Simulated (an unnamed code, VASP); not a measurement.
# Cross-check of BAs between VASP and the unnamed code

Wanted: the spread between two codes on one cell, functional and k mesh. The cell is taken from a series of runs on this material, whose earlier steps may have relaxed, scaled, displaced or heated it; both programs get it as it stands.

Calculated with the unnamed code; plane waves, with VASP 6.6.1 beside it; LDA.

## 1. The starting structure

Symmetry: F-43m, No. 216, cubic system. The conventional cell has a = 4.732 Å, b = 4.732 Å, c = 4.732 Å, α = 90.00°, β = 90.00°, γ = 90.00°. Nearest to B lie 4 As at 2.05 Å. Nearest to As lie 4 B at 2.05 Å. Farther neighbours are not listed.

Structure file:

```cif
data_structure
_symmetry_space_group_name_H-M 'P 1'
_symmetry_Int_Tables_number 1
_cell_length_a 4.7318
_cell_length_b 4.7318
_cell_length_c 4.7318
_cell_angle_alpha 90.000
_cell_angle_beta 90.000
_cell_angle_gamma 90.000
_cell_volume 105.95
loop_
_atom_site_label
_atom_site_type_symbol
_atom_site_fract_x
_atom_site_fract_y
_atom_site_fract_z
_atom_site_occupancy
B1 B 0.00000 0.00000 0.00000 1
B2 B 0.50000 0.50000 0.00000 1
B3 B 0.50000 0.00000 0.50000 1
B4 B 0.00000 0.50000 0.50000 1
As5 As 0.25000 0.25000 0.25000 1
As6 As 0.75000 0.75000 0.25000 1
As7 As 0.75000 0.25000 0.75000 1
As8 As 0.25000 0.75000 0.75000 1
```

## 2. The unnamed code: zone-centre phonons, LDA

The unnamed code runs on its PAW soft_1 files.

Second derivatives magnify differences that forces hide, and they need a tight electronic threshold.

File input.yaml:

```yaml
crystal:
  lattice:
    - [4.7318387755, 0.0, 0.0]
    - [0.0, 4.7318387755, 0.0]
    - [0.0, 0.0, 4.7318387755]
  atoms:
    - { symbol: B, position: [0.0, 0.0, 0.0] }
    - { symbol: B, position: [0.5, 0.5, 0.0] }
    - { symbol: B, position: [0.5, 0.0, 0.5] }
    - { symbol: B, position: [0.0, 0.5, 0.5] }
    - { symbol: As, position: [0.25, 0.25, 0.25] }
    - { symbol: As, position: [0.75, 0.75, 0.25] }
    - { symbol: As, position: [0.75, 0.25, 0.75] }
    - { symbol: As, position: [0.25, 0.75, 0.75] }
kpoints:
  mp_grid: { grid: [6, 6, 6] }
hamiltonian:
  xc: lda
  pseudopotentials: { kind: paw, paw: { folder: soft_1 }, xc_functional: pbe }
scf:
  occupations: { method: fixed }
output:
  eigenvalues: true
phonons:
  method: dfpt
  dielectric: true
  rigid_motions: translations
```

Command:

```sh
$ dft run input.yaml --threads 4 --pin off --max-ram 16384MiB --backend cpu --events-out ev --progress --plain --runs-dir out
```

Numbers of over 12 decimals in the logs are rounded to 6 here.

What it wrote:

```text
Engine: dft, aarch64-unknown-linux-gnu
Pseudopotentials: kind: paw
Pseudopotential: B, paw, valence charge 3, recommended cutoff 420 eV (normal), soft_1/B.paw
Pseudopotential: As, paw, valence charge 15, recommended cutoff 420 eV (normal), soft_1/As.paw
Functional definition: SPW92
  exchange = slater_x
  correlation = pw_c
Crystal: 8 atoms, lattice volume = 105.947 Å³
Basis set: ecut = 420 eV, 2103 PW (Γ), exchange–correlation on 64×64×64 points (8 copies of the dense FFT grid, shifted against one another)
Bands: 44, of which v1, the nominal top of the filled ones, is band 36 counted from 1 (35 counted from 0)
Symmetry: 96 space group operations
k-points: 68 of 216 (irreducible under 2 space group operations, time reversal used)
Non-local potential: B, projectors of the file, l = 0: 2, l = 1: 2, l = 2: 1
Non-local potential: As, projectors of the file, l = 0: 2, l = 1: 2, l = 2: 3, l = 3: 1
PAW form: soft (Blöchl's): semilocal exchange-correlation on the pseudo side does not see the compensation charge
PAW frozen core: B, regenerated for the run's functional, and the local potential with it (the file was generated under x = pbe(κ = 0.804, μ = 0.219515), c = pbe(β = 0.066725))
PAW frozen core: As, regenerated for the run's functional, and the local potential with it (the file was generated under x = pbe(κ = 0.804, μ = 0.219515), c = pbe(β = 0.066725))
PAW one-centre angular grid: B, 110 points (default); XC on 64 Gauss nodes
PAW one-centre angular grid: As, 590 points (default); XC on 64 Gauss nodes
Initial density: superposition of atomic densities (chi_scale 0.1, normalization cell, long waves kept (reshape's long-wave potential 0.00 eV rms))
Initial wavefunctions: pseudopotential atomic-orbital guess
Functional: x = slater, c = lda
SCF iter   1: F=—  HF=-19696.963912 eV  |F-HF|=—  |Δ(HF+E_count)|=         —  Δρ=7.89e-2  dr2=8.45e0  ethr=3.10e-3  ⟨swp⟩=4.7  Hψ=10092  notcnv=0  defer=274
preconditioner: auto → Resta (q_TF=auto, 2.558 Å⁻¹)  ε∞=4.5  [insulator: Δε(μ)=1.815 eV  Ē_g=10.834 eV  n_scr=26 (ndim 8)  ℏωp=20.4 eV  f_vac=0.000  ε∞_Penn≈4.5]
SCF iter   2: F=—  HF=-19694.683048 eV  |F-HF|=—  |Δ(HF+E_count)|=    2.28e0  Δρ=3.49e-2  dr2=1.51e0  ethr=3.10e-3  ⟨swp⟩=3.0  Hψ=5034  notcnv=0  defer=316
SCF iter   3: F=—  HF=-19694.175413 eV  |F-HF|=—  |Δ(HF+E_count)|=   5.08e-1  Δρ=8.69e-3  dr2=9.29e-2  ethr=2.09e-3  ⟨swp⟩=3.0  Hψ=4206  notcnv=0  defer=337
SCF iter   4: F=—  HF=-19694.146850 eV  |F-HF|=—  |Δ(HF+E_count)|=   2.86e-2  Δρ=2.47e-3  dr2=8.51e-3  ethr=1.29e-4  ⟨swp⟩=2.4  Hψ=5481  notcnv=0  defer=362
SCF iter   5: F=—  HF=-19694.140579 eV  |F-HF|=—  |Δ(HF+E_count)|=   6.27e-3  Δρ=1.03e-3  dr2=6.91e-4  ethr=1.18e-5  ⟨swp⟩=3.0  Hψ=5580  notcnv=0  defer=362
SCF iter   6: F=—  HF=-19694.140871 eV  |F-HF|=—  |Δ(HF+E_count)|=   2.92e-4  Δρ=1.01e-4  dr2=8.35e-6  ethr=9.60e-7  ⟨swp⟩=2.0  Hψ=4066  notcnv=0  defer=362
SCF iter   7: F=—  HF=-19694.140865 eV  |F-HF|=—  |Δ(HF+E_count)|=   5.49e-6  Δρ=1.73e-5  dr2=1.57e-7  ethr=1.16e-8  ⟨swp⟩=2.4  Hψ=4562  notcnv=0  defer=254
SCF iter   8: F=—  HF=-19694.140865 eV  |F-HF|=—  |Δ(HF+E_count)|=   3.34e-9  Δρ=2.09e-6  dr2=4.38e-9  ethr=2.18e-10  ⟨swp⟩=2.0  Hψ=5440  notcnv=0  defer=230
SCF iter   9: F=—  HF=-19694.140865 eV  |F-HF|=—  |Δ(HF+E_count)|=  6.69e-10  Δρ=4.54e-7  dr2=2.39e-10  ethr=6.09e-12  ⟨swp⟩=2.3  Hψ=4778  notcnv=0  defer=230
SCF iter  10: F=-19694.140865 eV  HF=-19694.140865 eV  |F-HF|=7.28e-12  |Δ(HF+E_count)|=  3.27e-11  Δρ=6.62e-8  dr2=5.75e-12  ethr=1.00e-12  ⟨swp⟩=12.9  Hψ=16593  notcnv=0
SCF 1 converged in 10 iterations: F = -19694.140865 eV  dr2 = 5.75e-12
  greatest PAW one-centre occupation: 0.999 electrons in one spin orbital (limit 2), on the As atom at site 7 (counted from 0), in its partial waves of l = 2
DFPT response loops at Γ: preconditioner auto → Resta (q_TF=auto, 2.558 Å⁻¹)  ε∞=7.3 (no band partly filled); β = 1.00, the filter's whole step (`scf.mixing.beta` (0.50) is not read by the response loops at its default; to damp them type it under 1.00, their step now; it binds the ground state too); Broyden in place of MSR1
── the response to a field inside a basis, on 6×6×6 k-points: an SCF that follows is theirs, and a resumed run solves both again ──
Bands: 37, of which v1, the nominal top of the filled ones, is band 36 counted from 1 (35 counted from 0)
k-points: 10 of 216 (time reversal used)
Initial density: handed on by an earlier stage of this run
Initial wavefunctions: pseudopotential atomic-orbital guess (no wavefunctions were taken with the density)
Eigensolver: Dense (10 Hₖ)
SCF iter   1: F=—  HF=-19694.048370 eV  |F-HF|=—  |Δ(HF+E_count)|=         —  Δρ=3.70e-4  dr2=3.54e-5  ethr=1.00e-1
preconditioner: auto → Resta (q_TF=auto, 2.558 Å⁻¹)  ε∞=5.9  [insulator: Δε(μ)=1.640 eV  Ē_g=9.181 eV  n_scr=26 (ndim 8)  ℏωp=20.4 eV  f_vac=0.000  ε∞_Penn≈5.9]
SCF iter   2: F=—  HF=-19694.048392 eV  |F-HF|=—  |Δ(HF+E_count)|=   2.20e-5  Δρ=2.08e-4  dr2=1.25e-5  ethr=4.92e-8
SCF iter   3: F=—  HF=-19694.048403 eV  |F-HF|=—  |Δ(HF+E_count)|=   1.04e-5  Δρ=1.51e-5  dr2=2.24e-7  ethr=1.73e-8
SCF iter   4: F=-19694.048402 eV  HF=-19694.048402 eV  |F-HF|=1.25e-8  |Δ(HF+E_count)|=   1.70e-7  Δρ=9.60e-6  dr2=6.72e-8  ethr=3.11e-10
SCF 1 converged in 4 iterations: F = -19694.048402 eV  dr2 = 6.72e-8
DFPT response loops at Γ: preconditioner auto → Resta (q_TF=auto, 2.558 Å⁻¹)  ε∞=6.0 (no band partly filled); β = 1.00, the filter's whole step (`scf.mixing.beta` (0.50) is not read by the response loops at its default; to damp them type it under 1.00, their step now; it binds the ground state too); Broyden in place of MSR1
WARN: field response: ε∞ stands inside a basis, on 6×6×6 points; the force constants stand on the 6×6×6 k-mesh, whose period is 12.72 times the interband length at k = (0.0000, 0.0000, 0.0000), direct gap 1.317 eV, under 14: take them and everything formed from them as unconverged, and compare with a denser kpoints.mp_grid
SCF converged after 10 iterations
Free energy (F): -19694.140865 eV
Harris-Foulkes:  -19694.140865 eV  (|F-HF|=7.28e-12)
Internal energy: -19694.140865 eV  (E = F + TS)
E sigma→0 (E₀):  -19694.140865 eV
Fermi energy:    10.859490 eV
--- Per-component energies (eV) ---
  E_band       = -869.486902
  E_kinetic    = 594.327162
  E_local      = -7746.217872  (includes V_loc(G=0)·N_el)
  E_nonlocal   = -1520.020991
  E_hartree    = 4373.517791
  E_xc         = -413.925907
  E_vxc        = -453.484229  (∫ρ·V_xc dr)
  E_paw        = -8021.321301  (= ΣΔE_a)
  E_vpaw       = -491.126466  (= ΣTr[D̂ρ^β])
  E_aug_tail   = -0.000015  (compensation charges beyond the density's cutoff)
  E_ewald      = -6968.983985
  E_core_change = 8.484253  (= ΣΔE_core)
  E_smearing   = -0.000000  (= −TS)
  E_closure    = 0.000000  (closes the sum)
  Σ components = -19694.140865   (vs F -19694.140865, Δ=0.00e0)
--- Band table (eV; the first three rows and the last of 68) ---
  k-point 0: bands = [... 32 lower, 6.6707, 10.8595, 10.8595, 10.8595, 12.1768, 12.1768, 12.1768, 12.2596, ... 4 higher]
  k-point 1: bands = [... 32 lower, 6.8317, 10.1587, 10.2152, 10.2152, 11.9705, 12.8632, 12.9543, 12.9543, ... 4 higher]
  k-point 2: bands = [... 32 lower, 7.3085, 8.6080, 9.0969, 9.0969, 12.0719, 13.0690, 13.9380, 14.6302, ... 4 higher]
  k-point 67: bands = [... 32 lower, 8.9955, 8.9955, 8.9955, 8.9955, 13.7033, 13.7033, 13.7033, 13.7033, ... 4 higher]
--- Phonons (Γ-DFPT): 2 representative perturbations + reference, on 68 of 216 k-points (Σ response iterations 7) ---
  k mesh reduced under 2 symmetry operations, with k and −k counted as one. Each operation leaves every solved perturbation unchanged. A smaller set is not considered because the run solves the response to a homogeneous field
  ASR residual: 1.196e-5 → 0.000e0 eV/Å²; symmetrization residual: 1.273e-6 eV/Å²
  ASR residual per site (eV/Å²): 1.20e-5 1.20e-5 1.20e-5 1.20e-5 8.81e-6 8.81e-6 8.81e-6 8.81e-6
  Γ frequencies (cm⁻¹): 0.00 0.00 0.00 192.69 192.69 192.69 192.69 192.69 192.69 321.66 321.66 321.66 640.41 640.41 640.41 640.41 640.41 640.41 699.96 699.96 699.96 740.84 740.84 740.84
  ε∞ (high-frequency dielectric tensor):
        9.661429    -0.000000     0.000000
       -0.000000     9.661429    -0.000000
        0.000000    -0.000000     9.661429
  ε⁰ (static dielectric tensor: ions relaxed, cell fixed):
        9.777852    -0.000000     0.000000
       -0.000000     9.777852    -0.000000
        0.000000    -0.000000     9.777852
  ε⁰ − ε∞ (ionic part):
        0.116423     0.000000     0.000000
        0.000000     0.116423    -0.000000
        0.000000    -0.000000     0.116423
  softest optical mode at Γ: 192.69 cm⁻¹; the repairs (sum rule, projections) moved no ω² at Γ by more than (1.03 cm⁻¹)²
  Born effective charges Z* (e; rows j = field, columns β = displacement):
    site 0:
        -0.53857    0.00000   -0.00000
        -0.00000   -0.53857    0.00000
        -0.00000    0.00000   -0.53857
    site 1:
        -0.53857   -0.00000   -0.00000
         0.00000   -0.53857    0.00000
        -0.00000   -0.00000   -0.53857
    site 2:
        -0.53857   -0.00000   -0.00000
         0.00000   -0.53857    0.00000
        -0.00000   -0.00000   -0.53857
    site 3:
        -0.53857    0.00000   -0.00000
        -0.00000   -0.53857    0.00000
         0.00000   -0.00000   -0.53857
    site 4:
         0.53857   -0.00000    0.00000
         0.00000    0.53857   -0.00000
         0.00000    0.00000    0.53857
    site 5:
[...]
site 6:
[...]
site 7:
[...]
Z* charge neutrality: 9.616e-3 e pre-enforcement
  solved inside a basis spanned on kpoints, on 6×6×6 k-points, its susceptibility summed on 10×10×10: ε∞ is read to err by 3.1e-2, Z* by 1.7e-2 e (field_mesh: kpoints solves on kpoints); Z* is corrected for what the basis lacks
  optical modes at Γ without the LO–TO term, one row a degenerate level:
      ω (cm⁻¹)  modes    IR ((D/Å)²/amu)
[...]
optical modes at Γ + LO–TO along q̂ = [1.0000, 0.0000, 0.0000]:
      ω (cm⁻¹)  modes    IR ((D/Å)²/amu)
[...]
optical modes at Γ + LO–TO along q̂ = [0.0000, 1.0000, 0.0000]:
      ω (cm⁻¹)  modes    IR ((D/Å)²/amu)
[...]
704.17      1             2.8335
        740.84      3             0.0000
  optical modes at Γ + LO–TO along q̂ = [0.0000, 0.0000, 1.0000]:
      ω (cm⁻¹)  modes    IR ((D/Å)²/amu)
        192.69      6             0.0000
        321.66      3             0.0000
        640.41      6             0.0000
        699.96      2             5.6669
        704.17      1             2.8335
        740.84      3             0.0000
```

Run time: 63 s. Hardware: 4 threads of Arm Neoverse V1, shared host; peak memory 1.6 GiB.

[end of part 1 of 3]

[Lines on the potential files, build, host, timing and source positions are cut from VASP's logs without a mark.]

[Logs are printed without paths, hosts, clocks, repeated set-up lines and the standing remarks that a program may print on its own settings, such as how far it seeks lower states.]

[Hosts, paths, dates, database ids (printed as entryN), source tags and the programs' standing remarks are cut or masked in the printed files.]

[VASP runs that did not converge can be left out without a line of their own.]
